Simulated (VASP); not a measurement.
# A VASP study of YbGe2 (RPBE + D4): structure first, properties next, part 2 of 6

Wanted: the relaxed cell of YbGe2 and its properties. The cell is invented: it takes the structure of COD entry 1540298, YbSi2 (space group 191 there), with some of its atoms replaced by other elements, volume scaled by an estimate. It may not be a known or stable phase.

VASP 6.6.1; RPBE with D4, spin-polarised from a ferromagnetic start; plane waves and PAW (Yb, Ge_d); invented cell.

So far: Set-up; Rough relaxation of the start cell.

### 3. Full relaxation (RPBE + D4)

Properties are meant for the cell that this level of theory prefers, so cell and atoms are relaxed first (ISIF = 3) until forces and stress are small; EDIFFG sets the threshold.

The input, INCAR:

```
SYSTEM = YbGe2
PREC = Accurate
ENCUT = 450
EDIFF = 1E-06
NELM = 150
ISMEAR = -1
SIGMA = 0.05
LREAL = .FALSE.
ALGO = Normal
GGA = RP
IVDW = 13
NBANDS = 33
ISPIN = 2
MAGMOM = 1 0 0
LMAXMIX = 6
AMIX = 0.2
BMIX = 1E-04
AMIX_MAG = 0.8
BMIX_MAG = 1E-04
LORBIT = 11
LWAVE = .FALSE.
LCHARG = .FALSE.
IBRION = 2
NSW = 60
ISIF = 3
EDIFFG = -0.01
```

The input, POSCAR:

```
YbGe2
1.0
    4.2871432835      0.0000000518      0.0000000000
   -2.1435710438      3.7127751051      0.0000000000
    0.0000000000      0.0000000000      4.0531566695
Yb Ge
1 2
Direct
    0.0000000000      0.0000000000      0.0000000000
    0.3333333300      0.6666666700      0.5000000000
    0.6666666700      0.3333333300      0.5000000000
```

The input, KPOINTS:

```
Automatic mesh
0
Gamma
5 5 5
0 0 0
```

PAW data sets: Yb and Ge_d (PBE family, release 64).

Command:

```sh
$ mpirun -np 1 vasp_std
```

The log of the run:

```text
[banner, memory and clock lines left out]
running    1 mpi-ranks, on    1 nodes
 distrk:  each k-point on    1 cores,    1 groups
 distr:  one band on    1 cores,    1 groups

 POSCAR found type information on POSCAR YbGe
 POSCAR found :  2 types and       3 ions
 [... a notice as in an earlier step ...]

 LDA part: xc-table for (Slater+PW92), standard interpolation
 POSCAR, INCAR and KPOINTS ok, starting setup
 FFT: planning ... GRIDC
 FFT: planning ... GRID_SOFT
 FFT: planning ... GRID
 WAVECAR not read
 entering main loop
       N       E                     dE             d eps       ncg     rms          rms(c)
DAV:   1     0.371817672331E+03    0.37182E+03   -0.20079E+04  2829   0.792E+03
DAV:   2     0.563151514105E+02   -0.31550E+03   -0.30456E+03  2540   0.102E+03
DAV:   3    -0.532285668265E+01   -0.61638E+02   -0.60692E+02  2332   0.210E+02
DAV:   4    -0.117012006149E+02   -0.63783E+01   -0.63088E+01  3508   0.686E+01
DAV:   5    -0.126671951299E+02   -0.96599E+00   -0.96302E+00  3704   0.210E+01    0.216E+01
DAV:   6    -0.127608356298E+02   -0.93640E-01   -0.78600E-01  3624   0.904E+00    0.171E+01
DAV:   7    -0.127572073488E+02    0.36283E-02   -0.13034E-01  3528   0.908E+00    0.943E+00
DAV:   8    -0.128773097118E+02   -0.12010E+00   -0.68657E-01  3056   0.271E+01    0.102E+01
DAV:   9    -0.127288203053E+02    0.14849E+00   -0.27168E-01  2760   0.193E+01    0.261E+00
DAV:  10    -0.127368872342E+02   -0.80669E-02   -0.63402E-02  3311   0.907E+00    0.373E+00
DAV:  11    -0.127320472073E+02    0.48400E-02   -0.12195E-02  3360   0.188E+00    0.210E+00
DAV:  12    -0.127288182390E+02    0.32290E-02   -0.46494E-03  3088   0.198E+00    0.620E-01
DAV:  13    -0.127292104236E+02   -0.39218E-03   -0.12025E-03  3544   0.321E-01    0.474E-01
DAV:  14    -0.127288436241E+02    0.36680E-03   -0.77002E-04  3231   0.924E-01    0.108E-01
DAV:  15    -0.127288858443E+02   -0.42220E-04   -0.23176E-04  3672   0.285E-01    0.845E-02
DAV:  16    -0.127288850774E+02    0.76692E-06   -0.55315E-05  3310   0.564E-02    0.619E-02
DAV:  17    -0.127288812693E+02    0.38081E-05   -0.22425E-06  2272   0.249E-02    0.495E-02
DAV:  18    -0.127288750689E+02    0.62004E-05   -0.14019E-05  3744   0.921E-02    0.542E-02
DAV:  19    -0.127288754537E+02   -0.38477E-06   -0.35197E-06  2392   0.299E-02
   1 F= -.14483995E+02 E0= -.14477097E+02  d E =-.144840E+02  mag=    -0.0005
 curvature:   0.00 expect dE= 0.000E+00 dE for cont linesearch  0.000E+00
 trial: gam= 0.00000 g(F)=  0.207E-43 g(S)=  0.771E-02 ort = 0.000E+00 (trialstep = 0.100E+01)
 search vector abs. value=  0.771E-02
 bond charge predicted
       N       E                     dE             d eps       ncg     rms          rms(c)
DAV:   1    -0.130931166075E+02   -0.36424E+00   -0.15943E+00  3314   0.806E+01    0.144E+01
DAV:   2    -0.140657299068E+02   -0.97261E+00   -0.71957E+00  2615   0.103E+02    0.115E+01
DAV:   3    -0.130315873962E+02    0.10341E+01   -0.14068E+00  3012   0.526E+01    0.975E+00
DAV:   4    -0.128415262436E+02    0.19006E+00   -0.29712E-01  3622   0.197E+01    0.553E+00
DAV:   5    -0.127446251531E+02    0.96901E-01   -0.15087E-01  3575   0.174E+01    0.142E+00
DAV:   6    -0.127391009158E+02    0.55242E-02   -0.10387E-01  3684   0.117E+01    0.264E+00
DAV:   7    -0.127450919354E+02   -0.59910E-02   -0.17481E-01  3150   0.145E+01    0.353E+00
DAV:   8    -0.127271144790E+02    0.17977E-01   -0.25586E-02  3388   0.439E+00    0.231E+00
DAV:   9    -0.127188242581E+02    0.82902E-02   -0.35754E-02  3046   0.709E+00    0.475E-01
DAV:  10    -0.127174855877E+02    0.13387E-02   -0.69991E-03  3527   0.182E+00    0.476E-01
DAV:  11    -0.127176289493E+02   -0.14336E-03   -0.13728E-03  3616   0.263E-01    0.382E-01
DAV:  12    -0.127177686707E+02   -0.13972E-03   -0.10192E-03  3148   0.107E+00    0.377E-01
DAV:  13    -0.127175754986E+02    0.19317E-03   -0.66439E-04  2896   0.855E-01    0.253E-01
DAV:  14    -0.127175667867E+02    0.87119E-05   -0.90418E-05  3695   0.144E-01    0.226E-01
DAV:  15    -0.127175682368E+02   -0.14501E-05   -0.16586E-05  3344   0.780E-02    0.183E-01
DAV:  16    -0.127175724473E+02   -0.42105E-05   -0.42895E-06  2328   0.553E-02    0.155E-01
DAV:  17    -0.127175821818E+02   -0.97345E-05   -0.62663E-06  2642   0.725E-02    0.880E-02
DAV:  18    -0.127175835528E+02   -0.13710E-05   -0.37765E-06  2358   0.269E-02    0.120E-01
DAV:  19    -0.127175810641E+02    0.24887E-05   -0.42270E-07  1183   0.169E-02    0.119E-01
DAV:  20    -0.127175768556E+02    0.42085E-05   -0.63269E-07  1343   0.254E-02    0.112E-01
DAV:  21    -0.127175750885E+02    0.17671E-05   -0.50422E-07  1325   0.143E-02    0.104E-01
DAV:  22    -0.127175692797E+02    0.58088E-05   -0.25250E-06  1837   0.512E-02    0.598E-02
DAV:  23    -0.127175650501E+02    0.42297E-05   -0.47904E-06  2205   0.766E-02    0.960E-03
DAV:  24    -0.127175649703E+02    0.79735E-07   -0.16955E-06  1759   0.201E-02
   2 F= -.14489634E+02 E0= -.14482930E+02  d E =-.563976E-02  mag=    -0.0000
[... from here on, the cycles between the ionic steps are left out ...]
   3 F= -.14491701E+02 E0= -.14485240E+02  d E =-.770640E-02  mag=    -0.0000
   4 F= -.14483296E+02 E0= -.14477090E+02  d E =0.698628E-03  mag=    -0.0000
   5 F= -.14491597E+02 E0= -.14485190E+02  d E =-.760199E-02  mag=    -0.0000
   6 F= -.14491694E+02 E0= -.14485251E+02  d E =-.769959E-02  mag=     0.0000
   7 F= -.14491698E+02 E0= -.14485239E+02  d E =-.770337E-02  mag=    -0.0000
   8 F= -.14491639E+02 E0= -.14485116E+02  d E =0.590944E-04  mag=    -0.0000
   9 F= -.14491804E+02 E0= -.14485328E+02  d E =-.106372E-03  mag=    -0.0000
  10 F= -.14491841E+02 E0= -.14485345E+02  d E =-.143452E-03  mag=    -0.0000
  11 F= -.14491806E+02 E0= -.14485284E+02  d E =-.108350E-03  mag=    -0.0000
  12 F= -.14491740E+02 E0= -.14485201E+02  d E =-.423052E-04  mag=     0.0000
 curvature:  -0.18 expect dE=-0.145E-03 dE for cont linesearch -0.141E-03
 ZBRENT: bisectioning
 opt :   1.1184  next Energy=   -14.491815 (dE=-0.117E-03)
 bond charge predicted
       N       E                     dE             d eps       ncg     rms          rms(c)
DAV:   1    -0.127143940694E+02   -0.19341E-02   -0.40766E-03  3540   0.170E+00    0.634E-01
DAV:   2    -0.127164579679E+02   -0.20639E-02   -0.11378E-02  2623   0.371E+00    0.834E-01
DAV:   3    -0.127136628871E+02    0.27951E-02   -0.70387E-03  2814   0.297E+00    0.243E-01
DAV:   4    -0.127134839111E+02    0.17898E-03   -0.29324E-04  3226   0.463E-01    0.671E-02
DAV:   5    -0.127134471050E+02    0.36806E-04   -0.78441E-05  3680   0.147E-01    0.597E-02
DAV:   6    -0.127134452548E+02    0.18502E-05   -0.11813E-05  3008   0.255E-02    0.544E-02
DAV:   7    -0.127134426308E+02    0.26239E-05   -0.19946E-05  3586   0.561E-02    0.360E-02
DAV:   8    -0.127134421708E+02    0.46002E-06   -0.44823E-06  2744   0.342E-02
  13 F= -.14491693E+02 E0= -.14485158E+02  d E =0.502689E-05  mag=    -0.0000
 curvature:  -0.10 expect dE=-0.281E-05 dE for cont linesearch -0.255E-05
 trial: gam= 0.00000 g(F)=  0.144E-43 g(S)=  0.293E-04 ort =-0.146E-03 (trialstep = 0.119E+01)
 search vector abs. value=  0.293E-04
 reached required accuracy - stopping structural energy minimisation
```

Elapsed: 9.1 min, on 1 MPI rank of AMD EPYC 9R45, shared host; peak memory 0.2 GiB.

Parts of OUTCAR (step 3):

```text
  LATTYP: Found a hexagonal cell.
 ALAT       =     4.2871432835
 C/A-ratio  =     0.9454213217

The static configuration has the point symmetry D_6h.

 Found     15 irreducible k-points:

   dimension x,y,z NGX =    30 NGY =   30 NGZ =   28
   dimension x,y,z NGXF=    60 NGYF=   60 NGZF=   56

   ENCUT  =  450.0 eV  33.07 Ry    5.75 a.u.   7.42  7.42  7.01*2*pi/ulx,y,z

   NELECT =      52.0000    total number of electrons

 E-fermi :   5.3231

 spin component 1
 k-point     1 :       0.0000    0.0000    0.0000
  band No.  band energies     occupation
    ...
     22       4.7894      0.99998
     23       4.7894      0.99998
     24       4.8661      0.99989
     25       4.9246      0.99965
     26       5.0710      0.99358
     27       5.3362      0.43483
     28       7.0719      0.00000
     29       7.0719      0.00000
     30       8.2845      0.00000
     31       9.4079      0.00000
    ...

 k-point     2 :       0.2000    0.0000    0.0000
  band No.  band energies     occupation
    ...
     22       4.7960      0.99997
     23       4.7971      0.99997
     24       4.8754      0.99987
     25       4.9136      0.99972
     26       5.0117      0.99803
     27       5.8486      0.00003
     28       6.9533      0.00000
     29       7.6647      0.00000
     30       8.8423      0.00000
     31       9.1392      0.00000
    ...

 k-point     3 :       0.4000    0.0000    0.0000
  band No.  band energies     occupation
    ...
     22       4.8085      0.99997
     23       4.8101      0.99996
     24       4.8357      0.99994
     25       4.8910      0.99982
     26       4.9073      0.99976
     27       7.3885      0.00000
     28       7.6298      0.00000
     29       8.7792      0.00000
     30       8.8257      0.00000
     31       9.3937      0.00000
    ...

 k-point     4 :       0.2000    0.2000    0.0000
  band No.  band energies     occupation
    ...
     21       4.7978      0.99997
     22       4.8147      0.99996
     23       4.8187      0.99996
     24       4.8325      0.99995
     25       4.9486      0.99944
     26       5.5964      0.00421
     27       6.1228      0.00000
     28       6.9945      0.00000
     29       7.7599      0.00000
     30       9.2710      0.00000
    ...

  DFT-D4 for vdW energy calculation

  Edisp (eV):   -1.77825

  Total      -0.02968    -0.02968    -0.00787    -0.00000     0.00000    -0.00000
  in kB      -0.74647    -0.74647    -0.19790    -0.00000     0.00000    -0.00000
  external pressure =       -0.56 kB  Pullay stress =        0.00 kB

  energy-cutoff  :      450.00
  volume of cell :       63.71
      direct lattice vectors                 reciprocal lattice vectors
     4.305719190  0.000000055 -0.000000000     0.232249236  0.134089117 -0.000000000
    -2.152858992  3.728862312  0.000000000    -0.000000003  0.268178310 -0.000000000
    -0.000000000  0.000000000  3.968351146     0.000000000 -0.000000000  0.251993829

 POSITION                                       TOTAL-FORCE (eV/Angst)
 -----------------------------------------------------------------------------------
      0.00000      0.00000      0.00000        -0.000000     -0.000000      0.000000
      0.00000      2.48591      1.98418        -0.000000     -0.000000      0.000000
      2.15286      1.24295      1.98418         0.000000      0.000000     -0.000000
 -----------------------------------------------------------------------------------
    total drift:                               -0.000000      0.000000      0.000000

  FREE ENERGIE OF THE ION-ELECTRON SYSTEM (eV)
  ---------------------------------------------------
  free  energy   TOTEN  =       -14.4916929573 eV

  energy  without entropy=      -14.4786237842  energy(sigma->0) =      -14.48515837

 reached required accuracy - stopping structural energy minimisation

 total charge
# of ion       s       p       d       f       tot
--------------------------------------------------
    1        2.112   6.049   0.420  13.577  22.158
    2        1.169   1.208  10.033   0.000  12.410
    3        1.169   1.208  10.033   0.000  12.410
--------------------------------------------------
tot          4.450   8.464  20.486  13.577  46.977

 magnetization (x)
# of ion       s       p       d       f       tot
--------------------------------------------------
    1        0.000  -0.000   0.000   0.000  -0.000
    2        0.000   0.000  -0.000   0.000   0.000
    3        0.000   0.000  -0.000   0.000   0.000
--------------------------------------------------
tot          0.000  -0.000   0.000   0.000  -0.000

[... 2 parts as in an earlier step ...]

[... 6 further parts left out ...]
```

CONTCAR:

```
YbGe2
   1.00000000000000
     4.3057191901096088    0.0000000552507471   -0.0000000000000000
    -2.1528589917198682    3.7288623121922129    0.0000000000000000
    -0.0000000000000000    0.0000000000000000    3.9683511457814573
  Yb              Ge
     1     2
Direct
     0.0000000000000000    0.0000000000000000    0.0000000000000000
     0.3333333300000021    0.6666666699999979    0.5000000000000000
     0.6666666699999979    0.3333333300000021    0.5000000000000000
```

The k-mesh is coarse for a metal. The PAW data sets were made with PBE, which is usual practice but a small mismatch for other functionals. Dispersion corrections of this kind ignore metallic screening and tend to overbind metals. The run keeps the 24 symmetry operations of its start, so it cannot find a distortion of lower symmetry.

Step by step:

| step | energy less that of the first step (eV) | largest force (eV/Å) | pressure (GPa) | volume (Å³) |
| --- | --- | --- | --- | --- |
| 1 | 0.0000 | 0.0000 | -0.48 | 64.51 |
| 2 | -0.0056 | 0.0000 | -0.12 | 63.91 |
| 3 | -0.0077 | 0.0000 | -0.20 | 63.31 |
| 4 | 0.0007 | 0.0000 | 1.35 | 62.10 |
| 5 | -0.0076 | 0.0000 | 0.70 | 63.15 |
| 6 | -0.0077 | 0.0000 | 0.42 | 63.25 |
| 7 | -0.0077 | 0.0000 | 0.32 | 63.27 |
| 8 | -0.0076 | 0.0000 | -1.09 | 63.75 |
| 9 | -0.0078 | 0.0000 | 0.26 | 63.38 |
| 10 | -0.0078 | 0.0000 | 0.40 | 63.46 |
| 11 | -0.0078 | 0.0000 | 0.31 | 63.60 |
| 12 | -0.0077 | 0.0000 | 0.32 | 63.68 |
| 13 | -0.0077 | 0.0000 | -0.06 | 63.71 |

| conventional cell, symmetrised | before | after | change |
| --- | --- | --- | --- |
| a (Å) | 4.287 | 4.306 | +0.4 % |
| b (Å) | 4.287 | 4.306 | +0.4 % |
| c (Å) | 4.053 | 3.968 | -2.1 % |
| volume (Å³/atom) | 21.50 | 21.24 | -1.2 % |

Final coordinates:

```cif
data_structure
_symmetry_space_group_name_H-M 'P 1'
_symmetry_Int_Tables_number 1
_cell_length_a 4.3057
_cell_length_b 4.3057
_cell_length_c 3.9684
_cell_angle_alpha 90.000
_cell_angle_beta 90.000
_cell_angle_gamma 120.000
_cell_volume 63.71
loop_
_atom_site_label
_atom_site_type_symbol
_atom_site_fract_x
_atom_site_fract_y
_atom_site_fract_z
_atom_site_occupancy
Yb1 Yb 0.00000 0.00000 0.00000 1
Ge2 Ge 0.33333 0.66667 0.50000 1
Ge3 Ge 0.66667 0.33333 0.50000 1
```

Numbers from this step:

| Quantity | Value |
| --- | --- |
| electrons | 52 |
| bands | 33 |
| irreducible k-points | 15 |
| symmetry operations | 24 |
| free energy (TOTEN) | -14.49 eV |
| energy at zero smearing | -14.49 eV |
| Fermi energy | 5.323 eV |
| pressure | -0.05636 GPa |
| metallic | yes |
| SCF cycles over all ionic steps | 222 |

The spin moment in the PAW sphere vanishes on all atoms.

It ends with forces that vanish by symmetry and a pressure of -0.06 GPa.

(Continued in part 3 of 6.)

[Lines on the potential files, build, host, timing and source positions are cut from VASP's logs without a mark.]

[Logs are printed without paths, hosts, clocks, repeated set-up lines and the standing remarks that a program may print on its own settings, such as how far it seeks lower states.]

[Hosts, paths, dates, database ids (printed as entryN), source tags and the programs' standing remarks are cut or masked in the printed files.]

[A measured line is paired with the nearest computed mode of its activity, which favours agreement.]

[In band tables of VASP the shares of atoms and orbitals are scaled to a sum of 1 inside the atoms' spheres.]
